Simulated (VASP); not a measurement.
All values below come from PBE GGA, VASP's PBE PAW potentials (set 64) (plane waves; VASP).

Input for VASP

File KPOINTS:
```
Automatic mesh
0
Gamma
3 2 3
0.5 0.5 0.5
```

File POSCAR:
```
DyScO3
5.8053180
  1.0000000000   0.0000000000   0.0000000000
  0.0000000000   1.3897829542   0.0000000000
  0.0000000000   0.0000000000   0.9488208915
Dy Sc O
4 4 12
Cartesian
  0.0621500000   1.0423372156   0.9297306151
  0.9378500000   0.3474457385   0.0190902763
  0.4378500000   0.3474457385   0.4553201694
  0.5621500000   1.0423372156   0.4935007221
  0.5000000000   0.6948914771   0.0000000000
  0.0000000000   0.6948914771   0.4744104457
  0.0000000000   0.0000000000   0.4744104457
  0.5000000000   0.0000000000   0.0000000000
  0.3063600000   0.7899387333   0.6556826770
  0.6936400000   0.5998442209   0.2931382144
  0.1936400000   0.5998442209   0.1812722313
  0.8063600000   0.7899387333   0.7675486602
  0.8063600000   1.2947356979   0.7675486602
  0.1936400000   0.0950472562   0.1812722313
  0.6936400000   0.0950472562   0.2931382144
  0.3063600000   1.2947356979   0.6556826770
  0.5573700000   0.3474457385   0.8248100010
  0.4426300000   1.0423372156   0.1240108905
  0.9426300000   1.0423372156   0.3503995552
  0.0573700000   0.3474457385   0.5984213362
```

**INCAR**
```
SYSTEM = DyScO3
PREC = Accurate; ENCUT = 400; LREAL = Auto
LASPH = T
EDIFF = 1E-6; NELM = 100; ALGO = Normal
LMAXMIX = 6
ISMEAR = -1; SIGMA = 0.01
GGA = PE
ISPIN = 2
ISIF = 2
LWAVE = F; LCHARG = F; LORBIT = 11
```

POTCAR, in this order: Dy Sc_sv O (PBE.64 set). Program: vasp_std. The INCAR's line for the spin-polarised start is left out here.

Output of the run:

### OUTCAR
```
 ion  position               nearest neighbor table
   1  0.062  0.750  0.980-  19 2.25  13 2.29  12 2.29  18 2.36   9 2.59  16 2.59   5 3.25   8 3.25
                             7 3.34   6 3.34
   2  0.938  0.250  0.020-  20 2.25  14 2.29  11 2.29  17 2.36  10 2.59  15 2.59   5 3.25   8 3.25
                             7 3.34   6 3.34
   3  0.438  0.250  0.480-  17 2.25  15 2.29  10 2.29  20 2.36  14 2.59  11 2.59   6 3.25   7 3.25
                             5 3.34   8 3.34
   4  0.562  0.750  0.520-  18 2.25  16 2.29   9 2.29  19 2.36  13 2.59  12 2.59   6 3.25   7 3.25
                             5 3.34   8 3.34
   5  0.500  0.500  0.000-   9 2.11  10 2.11  11 2.14  12 2.14  17 2.17  18 2.17   1 3.25   2 3.25
                             3 3.34   4 3.34
   6  0.000  0.500  0.500-  11 2.11  12 2.11   9 2.14  10 2.14  19 2.17  20 2.17   3 3.25   4 3.25
                             1 3.34   2 3.34
   7  0.000  0.000  0.500-  13 2.11  14 2.11  15 2.14  16 2.14  19 2.17  20 2.17   3 3.25   4 3.25
                             1 3.34   2 3.34
   8  0.500  0.000  0.000-  15 2.11  16 2.11  13 2.14  14 2.14  17 2.17  18 2.17   1 3.25   2 3.25
                             3 3.34   4 3.34
   9  0.306  0.568  0.691-   5 2.11   6 2.14   4 2.29   1 2.59
  10  0.694  0.432  0.309-   5 2.11   6 2.14   3 2.29   2 2.59
  11  0.194  0.432  0.191-   6 2.11   5 2.14   2 2.29   3 2.59
  12  0.806  0.568  0.809-   6 2.11   5 2.14   1 2.29   4 2.59
  13  0.806  0.932  0.809-   7 2.11   8 2.14   1 2.29   4 2.59
  14  0.194  0.068  0.191-   7 2.11   8 2.14   2 2.29   3 2.59
  15  0.694  0.068  0.309-   8 2.11   7 2.14   3 2.29   2 2.59
  16  0.306  0.932  0.691-   8 2.11   7 2.14   4 2.29   1 2.59
  17  0.557  0.250  0.869-   5 2.17   8 2.17   3 2.25   2 2.36
  18  0.443  0.750  0.131-   5 2.17   8 2.17   4 2.25   1 2.36
  19  0.943  0.750  0.369-   6 2.17   7 2.17   1 2.25   4 2.36
  20  0.057  0.250  0.631-   6 2.17   7 2.17   2 2.25   3 2.36
  LATTYP: Found a simple orthorhombic cell.
 ALAT       =     5.5082070000
 B/A-ratio  =     1.0539396940
 C/A-ratio  =     1.4647474214
 Subroutine PRICEL returns:
 Original cell was already a primitive cell.
 Subroutine GETGRP returns: Found  8 space group operations
The static configuration has the point symmetry S_2 .
 The point group associated with its full space group is D_2h.
The dynamic configuration has the point symmetry S_2 .
The overall configuration has the point symmetry S_2 .
...
```

File OSZICAR:
```
...
DAV:  12    -0.184884073328E+03   -0.14617E-01   -0.10326E+00  3984   0.872E+00    0.163E+02
DAV:  13    -0.185001655676E+03   -0.11758E+00   -0.84944E-01  4000   0.593E+00    0.171E+02
DAV:  14    -0.185035905828E+03   -0.34250E-01   -0.92148E-02  3848   0.538E+00    0.149E+02
DAV:  15    -0.185158472272E+03   -0.12257E+00   -0.65767E-02  3672   0.165E+01    0.101E+02
DAV:  16    -0.184545603182E+03    0.61287E+00   -0.34070E-01  3000   0.428E+01    0.236E+01
DAV:  17    -0.184832765332E+03   -0.28716E+00   -0.34201E-01  3472   0.217E+01    0.183E+01
DAV:  18    -0.185801443396E+03   -0.96868E+00   -0.31858E-01  3544   0.259E+01    0.195E+01
DAV:  19    -0.185662300996E+03    0.13914E+00   -0.10011E-01  3800   0.974E+00    0.193E+01
DAV:  20    -0.185343735803E+03    0.31857E+00   -0.48173E-02  3344   0.136E+01    0.199E+01
DAV:  21    -0.185167075436E+03    0.17666E+00   -0.10430E-01  3288   0.212E+01    0.165E+01
DAV:  22    -0.185112461508E+03    0.54614E-01   -0.10928E-01  3632   0.150E+01    0.142E+01
DAV:  23    -0.185135014639E+03   -0.22553E-01   -0.84153E-02  3728   0.535E+00    0.119E+01
DAV:  24    -0.185144700711E+03   -0.96861E-02   -0.20233E-02  3952   0.378E+00    0.892E+00
DAV:  25    -0.185112920965E+03    0.31780E-01   -0.17992E-02  3408   0.101E+01    0.888E+00
DAV:  26    -0.185049086765E+03    0.63834E-01   -0.63323E-02  2840   0.204E+01    0.620E+00
DAV:  27    -0.184975252457E+03    0.73834E-01   -0.71889E-02  3512   0.119E+01    0.578E+00
DAV:  28    -0.184973176350E+03    0.20761E-02   -0.50480E-02  3712   0.821E+00    0.475E+00
DAV:  29    -0.184988894066E+03   -0.15718E-01   -0.34262E-02  3792   0.216E+00    0.379E+00
DAV:  30    -0.184984714732E+03    0.41793E-02   -0.72295E-03  3808   0.243E+00    0.371E+00
DAV:  31    -0.184995815366E+03   -0.11101E-01   -0.35072E-03  3752   0.274E+00    0.291E+00
DAV:  32    -0.184977709027E+03    0.18106E-01   -0.80376E-03  3080   0.722E+00    0.213E+00
DAV:  33    -0.184997245256E+03   -0.19536E-01   -0.67528E-03  3688   0.279E+00    0.156E+00
DAV:  34    -0.184999381147E+03   -0.21359E-02   -0.51088E-03  3856   0.179E+00    0.201E+00
DAV:  35    -0.184997446987E+03    0.19342E-02   -0.38151E-03  3920   0.637E-01    0.199E+00
DAV:  36    -0.184996638191E+03    0.80880E-03   -0.12079E-03  3744   0.724E-01    0.202E+00
DAV:  37    -0.184996984565E+03   -0.34637E-03   -0.12157E-03  3736   0.279E-01    0.185E+00
DAV:  38    -0.184996455527E+03    0.52904E-03   -0.41694E-04  3408   0.884E-01    0.198E+00
DAV:  39    -0.184996314701E+03    0.14083E-03   -0.19308E-04  3368   0.810E-01    0.183E+00
DAV:  40    -0.184996148664E+03    0.16604E-03   -0.42224E-04  3152   0.147E+00    0.185E+00
DAV:  41    -0.184996663218E+03   -0.51455E-03   -0.30244E-04  3656   0.536E-01    0.197E+00
DAV:  42    -0.184996911584E+03   -0.24837E-03   -0.17131E-04  3624   0.584E-01    0.201E+00
DAV:  43    -0.184997237878E+03   -0.32629E-03   -0.13682E-04  3184   0.619E-01    0.218E+00
DAV:  44    -0.184998302153E+03   -0.10643E-02   -0.25568E-04  2960   0.119E+00    0.248E+00
DAV:  45    -0.184998343950E+03   -0.41797E-04   -0.37922E-04  3192   0.124E+00    0.270E+00
DAV:  46    -0.184998858409E+03   -0.51446E-03   -0.46235E-04  3504   0.907E-01    0.210E+00
DAV:  47    -0.184999273191E+03   -0.41478E-03   -0.46060E-04  3496   0.716E-01    0.196E+00
DAV:  48    -0.184999273357E+03   -0.16615E-06   -0.82963E-04  3664   0.234E-01    0.192E+00
DAV:  49    -0.184999217015E+03    0.56342E-04   -0.24421E-04  3680   0.115E-01    0.211E+00
DAV:  50    -0.184999125737E+03    0.91278E-04   -0.15928E-05  2640   0.135E-01    0.205E+00
DAV:  51    -0.184999897846E+03   -0.77211E-03   -0.22027E-04  2808   0.112E+00    0.208E+00
DAV:  52    -0.184999859880E+03    0.37966E-04   -0.10213E-04  3408   0.333E-01    0.208E+00
DAV:  53    -0.185000042803E+03   -0.18292E-03   -0.88774E-05  3368   0.397E-01    0.230E+00
DAV:  54    -0.184999874982E+03    0.16782E-03   -0.68120E-05  3272   0.310E-01    0.250E+00
DAV:  55    -0.184999839500E+03    0.35482E-04   -0.29791E-05  2888   0.148E-01    0.265E+00
DAV:  56    -0.185000378718E+03   -0.53922E-03   -0.18977E-04  2664   0.107E+00    0.244E+00
DAV:  57    -0.185000035163E+03    0.34356E-03   -0.62268E-05  3200   0.323E-01    0.241E+00
DAV:  58    -0.184999755679E+03    0.27948E-03   -0.31898E-05  2648   0.332E-01    0.233E+00
DAV:  59    -0.184999522084E+03    0.23360E-03   -0.30298E-05  3024   0.305E-01    0.232E+00
DAV:  60    -0.184999768813E+03   -0.24673E-03   -0.77374E-05  2920   0.562E-01    0.237E+00
DAV:  61    -0.184999952653E+03   -0.18384E-03   -0.61280E-05  3280   0.352E-01    0.224E+00
DAV:  62    -0.185000254574E+03   -0.30192E-03   -0.42030E-05  3184   0.331E-01    0.214E+00
DAV:  63    -0.185000469048E+03   -0.21447E-03   -0.35738E-05  2704   0.415E-01    0.196E+00
DAV:  64    -0.185000639759E+03   -0.17071E-03   -0.25716E-05  2368   0.342E-01    0.185E+00
DAV:  65    -0.185001165944E+03   -0.52618E-03   -0.14609E-04  2800   0.954E-01    0.155E+00
DAV:  66    -0.185001646816E+03   -0.48087E-03   -0.19528E-04  3016   0.982E-01    0.113E+00
DAV:  67    -0.185001904992E+03   -0.25818E-03   -0.17259E-04  3464   0.436E-01    0.120E+00
DAV:  68    -0.185002115857E+03   -0.21086E-03   -0.52500E-05  3008   0.300E-01    0.116E+00
DAV:  69    -0.185002341783E+03   -0.22593E-03   -0.17808E-05  2152   0.323E-01    0.111E+00
DAV:  70    -0.185002881477E+03   -0.53969E-03   -0.29623E-04  2856   0.148E+00    0.858E-01
DAV:  71    -0.185003457949E+03   -0.57647E-03   -0.31908E-04  2824   0.145E+00    0.761E-01
DAV:  72    -0.185004079596E+03   -0.62165E-03   -0.21703E-04  3520   0.669E-01    0.681E-01
DAV:  73    -0.185004373751E+03   -0.29415E-03   -0.83574E-05  2752   0.718E-01    0.672E-01
DAV:  74    -0.185004578070E+03   -0.20432E-03   -0.32041E-04  3664   0.306E-01    0.654E-01
DAV:  75    -0.185004642140E+03   -0.64070E-04   -0.13927E-04  3696   0.120E-01    0.654E-01
DAV:  76    -0.185004804101E+03   -0.16196E-03   -0.73372E-05  2488   0.510E-01    0.720E-01
DAV:  77    -0.185004782051E+03    0.22050E-04   -0.84045E-05  3480   0.110E-01    0.670E-01
DAV:  78    -0.185004793055E+03   -0.11003E-04   -0.58013E-05  2824   0.274E-02    0.689E-01
DAV:  79    -0.185004936125E+03   -0.14307E-03   -0.20033E-05  1960   0.406E-01    0.712E-01
DAV:  80    -0.185004977896E+03   -0.41771E-04   -0.45424E-06  2008   0.120E-01    0.716E-01
DAV:  81    -0.185005010508E+03   -0.32612E-04   -0.76164E-06  2048   0.142E-01    0.696E-01
DAV:  82    -0.185004941743E+03    0.68765E-04   -0.10919E-05  2392   0.189E-01    0.653E-01
DAV:  83    -0.185004976852E+03   -0.35109E-04   -0.34451E-06  1760   0.655E-02    0.630E-01
DAV:  84    -0.185004982705E+03   -0.58531E-05   -0.27438E-06  1752   0.235E-02    0.618E-01
DAV:  85    -0.185005002759E+03   -0.20055E-04   -0.30671E-07  1184   0.641E-02    0.612E-01
DAV:  86    -0.185005065230E+03   -0.62471E-04   -0.17432E-05  1896   0.362E-01    0.522E-01
DAV:  87    -0.185005085806E+03   -0.20576E-04   -0.12791E-05  2688   0.116E-01    0.517E-01
DAV:  88    -0.185005145251E+03   -0.59445E-04   -0.78922E-06  1872   0.230E-01    0.537E-01
DAV:  89    -0.185005187291E+03   -0.42040E-04   -0.62336E-06  1976   0.171E-01    0.533E-01
DAV:  90    -0.185005250947E+03   -0.63656E-04   -0.11957E-05  1760   0.278E-01    0.502E-01
DAV:  91    -0.185005319425E+03   -0.68479E-04   -0.36773E-05  2472   0.479E-01    0.468E-01
DAV:  92    -0.185005307121E+03    0.12304E-04   -0.43334E-05  3272   0.179E-01    0.497E-01
DAV:  93    -0.185005396009E+03   -0.88888E-04   -0.41778E-05  2744   0.468E-01    0.498E-01
DAV:  94    -0.185005444219E+03   -0.48210E-04   -0.17303E-05  2512   0.115E-01    0.457E-01
DAV:  95    -0.185005470327E+03   -0.26109E-04   -0.65658E-06  1936   0.117E-01    0.441E-01
DAV:  96    -0.185005511886E+03   -0.41558E-04   -0.92099E-06  1891   0.255E-01    0.384E-01
DAV:  97    -0.185005553291E+03   -0.41405E-04   -0.13470E-05  2153   0.278E-01    0.354E-01
DAV:  98    -0.185005479405E+03    0.73886E-04   -0.12177E-04  2745   0.908E-01    0.313E-01
DAV:  99    -0.185005679332E+03   -0.19993E-03   -0.87385E-05  3440   0.227E-01    0.272E-01
DAV: 100    -0.185005720464E+03   -0.41131E-04   -0.69584E-05  3536   0.552E-02
   1 F= -.18500572E+03 E0= -.18500572E+03  d E =-.690682E-07  mag=    20.0000
```

File OUTCAR:
```
------------------------ aborting loop EDIFF was not reached (unconverged)  ----------------------------
  FORCE on cell =-STRESS in cart. coord.  units (eV):
  Direction    XX          YY          ZZ          XY          YZ          ZX
  --------------------------------------------------------------------------------------
  Total      -15.1422766    -13.6969349    -13.3488785      0.0000000      0.0000000     -0.0000000
  in kB      -94.0356423    -85.0598693    -82.8983906      0.0000000      0.0000000     -0.0000000
  external PRESSURE =     -87.3313007 kB  Pullay stress =       0.0000000 kB
  volume of cell :      257.99
      direct lattice vectors                 reciprocal lattice vectors
     5.805318000  0.000000000  0.000000000     0.172255852  0.000000000  0.000000000
     0.000000000  8.068132000  0.000000000     0.000000000  0.123944427  0.000000000
     0.000000000  0.000000000  5.508207000     0.000000000  0.000000000  0.181547280
 POSITION                                       TOTAL-FORCE (eV/Angst)
 -----------------------------------------------------------------------------------
      0.36080      6.05110      5.39738         0.113332     -0.000000      0.041428
      5.44452      2.01703      0.11083        -0.113332      0.000000     -0.041428
      2.54186      2.01703      2.64328        -0.113332      0.000000      0.041428
      3.26346      6.05110      2.86493         0.113332      0.000000     -0.041428
      2.90266      4.03407      0.00000         0.000000      0.000000     -0.000000
      0.00000      4.03407      2.75410         0.000000      0.000000     -0.000000
      0.00000      0.00000      2.75410         0.000000      0.000000     -0.000000
      2.90266      0.00000      0.00000         0.000000      0.000000     -0.000000
      1.77852      4.58585      3.80645        -0.030879     -0.025123      0.070248
      4.02680      3.48229      1.70176         0.030879      0.025123     -0.070248
      1.12414      3.48229      1.05234         0.030879      0.025123      0.070248
      4.68118      4.58585      4.45586        -0.030879     -0.025123     -0.070248
      4.68118      7.51635      4.45586        -0.030879      0.025123     -0.070248
      1.12414      0.55178      1.05234         0.030879     -0.025123      0.070248
      4.02680      0.55178      1.70176         0.030879     -0.025123     -0.070248
      1.77852      7.51635      3.80645        -0.030879      0.025123      0.070248
      3.23571      2.01703      4.78828         0.087665      0.000000      0.129912
      2.56961      6.05110      0.71992        -0.087665      0.000000     -0.129912
      5.47227      6.05110      2.03418        -0.087665     -0.000000      0.129912
      0.33305      2.01703      3.47403         0.087665     -0.000000     -0.129912
 -----------------------------------------------------------------------------------
    total drift:                                0.000000      0.000000     -0.000000
  FREE ENERGIE OF THE ION-ELECTRON SYSTEM (eV)
  ---------------------------------------------------
  free  energy   TOTEN  =      -185.0057204637 eV

  energy  without entropy=     -185.0057203947  energy(sigma->0) =     -185.00572043

 total charge

# of ion       s       p       d       f       tot
--------------------------------------------------
    1        2.083   5.871   0.528   9.122  17.604
    2        2.083   5.871   0.528   9.122  17.604
    3        2.083   5.871   0.528   9.122  17.604
    4        2.083   5.871   0.528   9.122  17.604
    5        2.209   6.251   1.018   0.000   9.477
    6        2.209   6.251   1.018   0.000   9.477
    7        2.209   6.251   1.018   0.000   9.477
    8        2.209   6.251   1.018   0.000   9.477
    9        1.583   3.485   0.000   0.000   5.067
   10        1.583   3.485   0.000   0.000   5.067
   11        1.583   3.485   0.000   0.000   5.067
   12        1.583   3.485   0.000   0.000   5.067
   13        1.583   3.485   0.000   0.000   5.067
   14        1.583   3.485   0.000   0.000   5.067
   15        1.583   3.485   0.000   0.000   5.067
   16        1.583   3.485   0.000   0.000   5.067
   17        1.583   3.493   0.000   0.000   5.077
   18        1.583   3.493   0.000   0.000   5.077
   19        1.583   3.493   0.000   0.000   5.077
   20        1.583   3.493   0.000   0.000   5.077
--------------------------------------------------
tot         36.162  90.338   6.184  36.487 169.171

 magnetization (x)

# of ion       s       p       d       f       tot
--------------------------------------------------
    1        0.004  -0.058   0.024   4.865   4.836
    2        0.004  -0.058   0.024   4.865   4.836
    3        0.004  -0.058   0.024   4.865   4.836
    4        0.004  -0.058   0.024   4.865   4.836
    5        0.000   0.000  -0.002   0.000  -0.002
    6        0.000   0.000  -0.002   0.000  -0.002
    7        0.000   0.000  -0.002   0.000  -0.002
    8        0.000   0.000  -0.002   0.000  -0.002
    9        0.000   0.016   0.000   0.000   0.017
   10        0.000   0.016   0.000   0.000   0.017
   11        0.000   0.016   0.000   0.000   0.017
   12        0.000   0.016   0.000   0.000   0.017
   13        0.000   0.016   0.000   0.000   0.017
   14        0.000   0.016   0.000   0.000   0.017
   15        0.000   0.016   0.000   0.000   0.017
   16        0.000   0.016   0.000   0.000   0.017
   17        0.000   0.026   0.000   0.000   0.026
   18        0.000   0.026   0.000   0.000   0.026
   19        0.000   0.026   0.000   0.000   0.026
   20        0.000   0.026   0.000   0.000   0.026
--------------------------------------------------
tot          0.020   0.003   0.088  19.458  19.570
```
(Selected blocks of OUTCAR.)

stdout:
```
...
DAV:  81    -0.185005010508E+03   -0.32612E-04   -0.76164E-06  2048   0.142E-01    0.696E-01
DAV:  82    -0.185004941743E+03    0.68765E-04   -0.10919E-05  2392   0.189E-01    0.653E-01
DAV:  83    -0.185004976852E+03   -0.35109E-04   -0.34451E-06  1760   0.655E-02    0.630E-01
DAV:  84    -0.185004982705E+03   -0.58531E-05   -0.27438E-06  1752   0.235E-02    0.618E-01
DAV:  85    -0.185005002759E+03   -0.20055E-04   -0.30671E-07  1184   0.641E-02    0.612E-01
DAV:  86    -0.185005065230E+03   -0.62471E-04   -0.17432E-05  1896   0.362E-01    0.522E-01
DAV:  87    -0.185005085806E+03   -0.20576E-04   -0.12791E-05  2688   0.116E-01    0.517E-01
DAV:  88    -0.185005145251E+03   -0.59445E-04   -0.78922E-06  1872   0.230E-01    0.537E-01
DAV:  89    -0.185005187291E+03   -0.42040E-04   -0.62336E-06  1976   0.171E-01    0.533E-01
DAV:  90    -0.185005250947E+03   -0.63656E-04   -0.11957E-05  1760   0.278E-01    0.502E-01
DAV:  91    -0.185005319425E+03   -0.68479E-04   -0.36773E-05  2472   0.479E-01    0.468E-01
DAV:  92    -0.185005307121E+03    0.12304E-04   -0.43334E-05  3272   0.179E-01    0.497E-01
DAV:  93    -0.185005396009E+03   -0.88888E-04   -0.41778E-05  2744   0.468E-01    0.498E-01
DAV:  94    -0.185005444219E+03   -0.48210E-04   -0.17303E-05  2512   0.115E-01    0.457E-01
DAV:  95    -0.185005470327E+03   -0.26109E-04   -0.65658E-06  1936   0.117E-01    0.441E-01
DAV:  96    -0.185005511886E+03   -0.41558E-04   -0.92099E-06  1891   0.255E-01    0.384E-01
DAV:  97    -0.185005553291E+03   -0.41405E-04   -0.13470E-05  2153   0.278E-01    0.354E-01
DAV:  98    -0.185005479405E+03    0.73886E-04   -0.12177E-04  2745   0.908E-01    0.313E-01
DAV:  99    -0.185005679332E+03   -0.19993E-03   -0.87385E-05  3440   0.227E-01    0.272E-01
DAV: 100    -0.185005720464E+03   -0.41131E-04   -0.69584E-05  3536   0.552E-02

 -----------------------------------------------------------------------------
|                                                                             |
|           W    W    AA    RRRRR   N    N  II  N    N   GGGG   !!!           |
|           W    W   A  A   R    R  NN   N  II  NN   N  G    G  !!!           |
|           W    W  A    A  R    R  N N  N  II  N N  N  G       !!!           |
|           W WW W  AAAAAA  RRRRR   N  N N  II  N  N N  G  GGG   !            |
|           WW  WW  A    A  R   R   N   NN  II  N   NN  G    G                |
|           W    W  A    A  R    R  N    N  II  N    N   GGGG   !!!           |
|                                                                             |
|     The electronic self-consistency was not achieved in the given           |
|     number of steps (NELM). The forces and other quantities evaluated       |
|     might not be reliable so examine the results carefully. If you find     |
|     spurious results, we suggest increasing NELM, if you were close to      |
|     convergence or switching to a different ALGO or adjusting the           |
|     density mixing parameters otherwise.                                    |
|                                                                             |
 -----------------------------------------------------------------------------

   1 F= -.18500572E+03 E0= -.18500572E+03  d E =-.690682E-07  mag=    20.0000
```

The run did not converge; its last values are not results.

At this cut-off the stress carries a Pulay error, which pulls relaxed volumes low. The run has a spin-polarised start. Other spin orders were not tried in this run.

The structure comes from a computed database's DyScO3 entry; how it stands against other phases isn't given here. The cell was not relaxed at this level.
